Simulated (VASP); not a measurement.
VASP runs on GdScO3 (space group Pnma) share one base input (PBE GGA, plane waves, VASP's PBE PAW potentials (set 64)) and change the settings named in each case.

File POSCAR:
```
GdScO3
1
    5.8143480000     0.0000000000     0.0000000000
    0.0000000000     8.0421860000     0.0000000000
    0.0000000000     0.0000000000     5.5451830000
Gd Sc O
4 4 12
Direct
  0.0603400000   0.7500000000   0.9811400000
  0.9396600000   0.2500000000   0.0188600000
  0.4396600000   0.2500000000   0.4811400000
  0.5603400000   0.7500000000   0.5188600000
  0.5000000000   0.5000000000   0.0000000000
  0.0000000000   0.5000000000   0.5000000000
  0.0000000000   0.0000000000   0.5000000000
  0.5000000000   0.0000000000   0.0000000000
  0.3038500000   0.5650200000   0.6935700000
  0.6961500000   0.4349800000   0.3064300000
  0.1961500000   0.4349800000   0.1935700000
  0.8038500000   0.5650200000   0.8064300000
  0.8038500000   0.9349800000   0.8064300000
  0.1961500000   0.0650200000   0.1935700000
  0.6961500000   0.0650200000   0.3064300000
  0.3038500000   0.9349800000   0.6935700000
  0.5516600000   0.2500000000   0.8762900000
  0.4483400000   0.7500000000   0.1237100000
  0.9483400000   0.7500000000   0.3762900000
  0.0516600000   0.2500000000   0.6237100000
```

INCAR:
```
ISIF=2   ! forces and stress, cell fixed
ALGO=Normal   ! blocked Davidson
LCHARG=.False.
SYSTEM=GdScO3
LMAXMIX=6   ! l cut-off of mixed one-centre charges
EDIFF=1E-6
LORBIT=11   ! lm-projected
GGA=PE
ENCUT=400
LASPH=.True.
ISMEAR=0   ! Gaussian
ISPIN=2   ! spin-polarised
LWAVE=.False.
NELM=100   ! most electronic steps
PREC=Accurate
LREAL=Auto   ! projection in real space or not
SIGMA=0.02   ! width (eV)
```

### KPOINTS
```
Regular mesh
0
Gamma
 4 3 4
```

POTCAR, in this order: Gd Sc_sv O (PBE.64 set). Program: vasp_std. The INCAR's line for the spin-polarised start is left out here.

The input is changed, and against the base run the pressure drops by 80.21 GPa. Name the change that produced these shifts.
A) ENCUT = 240, ISPIN removed, the spin start removed, KPOINTS 1×1×1 Γ-centred mesh, POTCAR Gd_3 Sc_sv O (PBE.64 set)
B) ENCUT = 200, KPOINTS 2×2×2 Γ-centred mesh shifted by (0.5, 0.5, 0.5)
C) ENCUT = 320, KPOINTS 2×2×2 Γ-centred mesh shifted by (0.5, 0.5, 0.5)

A, ENCUT = 240, ISPIN removed, the spin start removed, KPOINTS 1×1×1 Γ-centred mesh, POTCAR Gd_3 Sc_sv O (PBE.64 set)

At this cut-off the stress carries a Pulay error, which pulls relaxed volumes low. The base run has a spin-polarised start, with the Gd moments parallel, and other spin orders were not tried in it. Run A is not spin-polarised. In run A the 4f electrons are frozen in the core of the Gd_3 potential, so 4f levels, which can set the real gap, and their magnetism are missing.

The structure comes from a computed database's GdScO3 entry; how it stands against other phases isn't given here. The cell was not relaxed at this level.
